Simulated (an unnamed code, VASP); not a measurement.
**CsAl3P in two plane-wave programs**

One calculation is typed for both programs; each brings its own data sets. How far apart do they land? The cell is taken from a series of runs on this material, whose earlier steps may have relaxed, scaled, displaced or heated it; both programs get it as it stands.

Program: the unnamed code. Level of theory: plane waves, with VASP 6.6.1 beside it; PBEsol. Results are calculated unless marked as measured.

**1. The structure**

It takes space group Pm-3m (No. 221, cubic). Conventional cell: a = 5.438 Å, b = 5.438 Å, c = 5.438 Å, α = 90.00°, β = 90.00°, γ = 90.00°. Nearest to Cs lie 12 Al at 3.85 Å. Nearest to P lie 6 Al at 2.72 Å. Nearest to Al lie 2 P at 2.72 Å and 8 Al at 3.85 Å and 4 Cs at 3.85 Å. Farther neighbours are not listed.

**2. The unnamed code: relaxation of cell and atoms, PBEsol**

The unnamed code runs on its PAW soft_1 files.

The relaxed volume is the usual yardstick between codes: in a stiff, nearly cubic crystal its relative difference is about their pressure difference at one cell divided by the bulk modulus.

input.yaml reads:

```yaml
crystal:
  lattice:
    - [5.438, 0.0, 0.0]
    - [0.0, 5.438, 0.0]
    - [0.0, 0.0, 5.438]
  atoms:
    - { symbol: Cs, position: [0.0, 0.0, 0.0] }
    - { symbol: P, position: [0.5, 0.5, 0.5] }
    - { symbol: Al, position: [0.5, 0.5, 0.0] }
    - { symbol: Al, position: [0.5, 0.0, 0.5] }
    - { symbol: Al, position: [0.0, 0.5, 0.5] }
kpoints:
  mp_grid: { grid: [5, 5, 5] }
scf:
  occupations: { method: fermi_dirac, width: 0.05 }
hamiltonian:
  xc: pbesol
  pseudopotentials: { kind: paw, paw: { folder: soft_1 }, xc_functional: pbe }
relax:
  f_tol: 0.015
  max_steps: 70
  cell: {}
output:
  forces: true
  stress: true
```

Run with:

```
$ dft run input.yaml --threads 4 --pin off --max-ram 8192MiB --backend cpu --events-out ev --progress --plain --runs-dir out
```

Numbers of over 12 decimals in the logs are rounded to 6 here.

The log of the run:

```text
Engine: dft, x86_64-unknown-linux-gnu
Pseudopotentials: kind: paw
Pseudopotential: Cs, paw, valence charge 9, recommended cutoff 420 eV (normal), soft_1/Cs.paw
Pseudopotential: P, paw, valence charge 5, recommended cutoff 420 eV (normal), soft_1/P.paw
Pseudopotential: Al, paw, valence charge 3, recommended cutoff 420 eV (normal), soft_1/Al.paw
Functional definition: PBEsol
  exchange = pbesol_x
  correlation = pbesol_c
Crystal: 5 atoms, lattice volume = 160.812 Å³
Basis set: ecut = 420 eV, 3119 PW (Γ), exchange–correlation on 80×80×80 points (8 copies of the dense FFT grid, shifted against one another)
Bands: 17, of which v1, the nominal top of the filled ones, is band 12 counted from 1 (11 counted from 0)
Symmetry: 48 space group operations
Space group: Pm-3m (ITA 221), of the structure as read, at distance tolerance 5.4e-5 Å
k-points: 10 of 125
Non-local potential: Cs, projectors of the file, l = 0: 3, l = 1: 2, l = 2: 2, l = 3: 2
Non-local potential: P, projectors of the file, l = 0: 2, l = 1: 2, l = 2: 1
Non-local potential: Al, projectors of the file, l = 0: 2, l = 1: 2, l = 2: 1
PAW form: soft (Blöchl's): semilocal exchange-correlation on the pseudo side does not see the compensation charge
PAW frozen core: Cs, regenerated for the run's functional, and the local potential with it (the file was generated under x = pbe(κ = 0.804, μ = 0.219515), c = pbe(β = 0.066725))
PAW frozen core: P, regenerated for the run's functional, and the local potential with it (the file was generated under x = pbe(κ = 0.804, μ = 0.219515), c = pbe(β = 0.066725))
PAW frozen core: Al, regenerated for the run's functional, and the local potential with it (the file was generated under x = pbe(κ = 0.804, μ = 0.219515), c = pbe(β = 0.066725))
PAW one-centre angular grid: Cs, 194 points (default); XC on 64 Gauss nodes
PAW one-centre angular grid: P, 110 points (default); XC on 64 Gauss nodes
PAW one-centre angular grid: Al, 110 points (default); XC on 64 Gauss nodes
Initial density: superposition of atomic densities (chi_scale 0.1, normalization cell, long waves kept (reshape's long-wave potential 0.00 eV rms))
Initial wavefunctions: pseudopotential atomic-orbital guess
Functional: x = pbesol(κ = 0.804, μ = 0.123457), c = pbesol(β = 0.046)
SCF iter   1: F=—  HF=-7896.904446 eV  |F-HF|=—  |Δ(HF+E_count)|=         —  Δρ=1.82e-2  dr2=1.38e0  ethr=3.10e-3  ⟨swp⟩=9.5  Hψ=1208  notcnv=0
preconditioner: auto → Kerker (q_TF=auto, 1.973 Å⁻¹)  [metal: Δε(μ)=0.081 eV  Ē_g=7.040 eV  σ=0.050 eV  W_gap=0.34  n_scr=18 (ndim 8)  ℏωp=13.4 eV  f_vac=0.000  D(μ)=5.05/eV (n_scr^D=32)]
SCF iter   2: F=—  HF=-7896.623055 eV  |F-HF|=—  |Δ(HF+E_count)|=   2.81e-1  Δρ=9.56e-3  dr2=4.40e-1  ethr=3.10e-3  ⟨swp⟩=2.4  Hψ=323  notcnv=0
SCF iter   3: F=—  HF=-7896.471789 eV  |F-HF|=—  |Δ(HF+E_count)|=   1.51e-1  Δρ=2.58e-3  dr2=4.46e-2  ethr=1.91e-3  ⟨swp⟩=2.8  Hψ=279  notcnv=0
SCF iter   4: F=—  HF=-7896.453724 eV  |F-HF|=—  |Δ(HF+E_count)|=   1.81e-2  Δρ=7.72e-4  dr2=2.00e-3  ethr=1.94e-4  ⟨swp⟩=3.5  Hψ=345  notcnv=0
SCF iter   5: F=—  HF=-7896.453408 eV  |F-HF|=—  |Δ(HF+E_count)|=   3.17e-4  Δρ=1.71e-4  dr2=8.66e-5  ethr=8.68e-6  ⟨swp⟩=2.8  Hψ=282  notcnv=0
SCF iter   6: F=—  HF=-7896.453377 eV  |F-HF|=—  |Δ(HF+E_count)|=   3.08e-5  Δρ=2.29e-5  dr2=1.27e-6  ethr=3.77e-7  ⟨swp⟩=2.7  Hψ=312  notcnv=0
SCF iter   7: F=-7896.453377 eV  HF=-7896.453377 eV  |F-HF|=5.24e-9  |Δ(HF+E_count)|=   4.78e-8  Δρ=5.18e-6  dr2=8.68e-8  ethr=4.35e-10  ⟨swp⟩=5.1  Hψ=682  notcnv=0
SCF 1 converged in 7 iterations: F = -7896.453377 eV  dr2 = 8.68e-8
  greatest PAW one-centre occupation: 0.930 electrons in one spin orbital (limit 2), on the Cs atom at site 0 (counted from 0), in its partial waves of l = 0
relax step   1: F+E_penalty+E_count = -7896.45337707 eV  Δ(F+E_penalty+E_count) = +0.000e0 eV  max|allowed force component| = 2.925e-30 eV/Å  Δτ_max = 0.0000 Å  P = -4.767 GPa  Ω = 160.812 Å³  (7 SCF iters, dr2 threshold 1.00e-7 eV, accepted)
[...]
relax step   3: F+E_penalty+E_count = -7896.98413190 eV  Δ(F+E_penalty+E_count) = -7.715e-2 eV  max|allowed force component| = 5.982e-31 eV/Å  Δτ_max = 0.0000 Å  P = +2.413 GPa  Ω = 122.129 Å³  energy of the carried Pulay correction = +2.058e-3 eV  (6 SCF iters, dr2 threshold 5.00e-7 eV, accepted)
[...]
relax step   4: F+E_penalty+E_count = -7897.03561679 eV  Δ(F+E_penalty+E_count) = -5.148e-2 eV  max|allowed force component| = 2.314e-30 eV/Å  Δτ_max = 0.0000 Å  P = -0.099 GPa  Ω = 129.761 Å³  energy of the carried Pulay correction = +1.608e-3 eV  (6 SCF iters, dr2 threshold 5.00e-7 eV, accepted)
[...]
relax step   5: F+E_penalty+E_count = -7897.03574584 eV  Δ(F+E_penalty+E_count) = -1.290e-4 eV  max|allowed force component| = 1.578e-30 eV/Å  Δτ_max = 0.0000 Å  P = -0.004 GPa  Ω = 129.423 Å³  energy of the carried Pulay correction = +1.628e-3 eV  (4 SCF iters, dr2 threshold 2.46e-8 eV, accepted)
[...]
relax step   6: F+E_penalty+E_count = -7897.03509532 eV  Δ(F+E_penalty+E_count) = +6.505e-4 eV  max|allowed force component| = 3.050e-30 eV/Å  Δτ_max = 0.0000 Å  P = -0.011 GPa  Ω = 129.423 Å³  stress off target by 1.09e-2 GPa  SCF on the basis re-selected at this cell (its energy is not comparable with the rows above)  (5 SCF iters)
basis re-selected at this cell: Δ(F+E_penalty+E_count) = +6.505e-4 eV, ΔP = -0.007 GPa vs the last step (what re-selecting the basis moved, of the pressure what is left beyond the Pulay correction that the steps carried, after the strain that the cell walked since its last selection, with what the two solves' SCF thresholds leave and, on support functions, any second-order correction that the steps lacked; it is no measure of the basis error at this ecutwfc). The dense FFT grid was sized anew with the basis: this SCF ran on 36×36×36 points, the steps before it on 40×40×40, so part of this shift can come from that change (see relax.cell in the input reference). [rest of the remark cut]
SCF converged after 5 iterations
Free energy (F): -7897.035095 eV
Harris-Foulkes:  -7897.035095 eV  (|F-HF|=1.82e-12)
Internal energy: -7896.998473 eV  (E = F + TS)
E sigma→0 (E₀):  -7897.016784 eV
Entropy (-TS):   -0.036623 eV (-7.325 meV/atom)
Fermi energy:    6.288150 eV
--- Per-component energies (eV) ---
  E_band       = -19.982141
  E_kinetic    = 273.556043
  E_local      = -283.921434  (includes V_loc(G=0)·N_el)
  E_nonlocal   = 87.922335
  E_hartree    = 104.804243
  E_xc         = -358.309911
  E_vxc        = -281.276386  (∫ρ·V_xc dr)
  E_paw        = -6890.057528  (= ΣΔE_a)
  E_vpaw       = -25.871185  (= ΣTr[D̂ρ^β])
  E_aug_tail   = -0.000010  (compensation charges beyond the density's cutoff)
  E_ewald      = -831.239888
  E_core_change = 0.247677  (= ΣΔE_core)
  E_smearing   = -0.036623  (= −TS)
  E_closure    = 0.000000  (closes the sum)
  Σ components = -7897.035095   (vs F -7897.035095, Δ=0.00e0)
--- Forces (eV/Å), atoms counted from 1 ---
  atom   1  Cs    -0.00000000     0.00000000     0.00000000
  atom   2  P      0.00000000    -0.00000000     0.00000000
  atom   3  Al    -0.00000000    -0.00000000     0.00000000
  atom   4  Al    -0.00000000    -0.00000000     0.00000000
  atom   5  Al     0.00000000    -0.00000000     0.00000000
  max |Σ_I F_I| component: 4.73e-30 eV/Å
--- Stress (GPa, compression-positive) ---
       -0.010864       0.000000      -0.000000
        0.000000      -0.010864       0.000000
       -0.000000       0.000000      -0.010864
  P = ⅓ Tr σ = -0.0109 GPa (-0.109 kbar)
--- Relaxed structure (5 steps of the walk, 5 accepted, 1 SCFs on fresh bases) ---
  F+E_penalty+E_count = -7897.03509532 eV   max|allowed force component| = 3.050e-30 eV/Å   (the final SCF, on the basis selected at the relaxed cell)
  cell:  # Å, volume = 129.4226 Å³
    - [5.058286, 0, 0]
    - [0, 5.058286, 0.0]
    - [0, 0.0, 5.058286]
  atoms:
    - { symbol: Cs, position: [0, 0, 0] }
    - { symbol: P, position: [0.500000, 0.500000, 0.500000] }
    - { symbol: Al, position: [0.500000, 0.500000, 0] }
    - { symbol: Al, position: [0.500000, 0, 0.500000] }
    - { symbol: Al, position: [0, 0.500000, 0.500000] }
```

Run time: 8.2 s. Hardware: 4 threads of Intel Xeon Platinum 8375C at 2.90GHz (Ice Lake), shared host; peak memory 0.5 GiB.

The column dr2 measures how far the density is from self-consistency, as an energy; F and HF (Harris–Foulkes) agree once it is small.

(Part 1 of 2 ends here.)

[Lines on the potential files, build, host, timing and source positions are cut from VASP's logs without a mark.]

[Logs are printed without paths, hosts, clocks, repeated set-up lines and the standing remarks that a program may print on its own settings, such as how far it seeks lower states.]

[Hosts, paths, dates, database ids (printed as entryN), source tags and the programs' standing remarks are cut or masked in the printed files.]

[VASP runs that did not converge can be left out without a line of their own.]
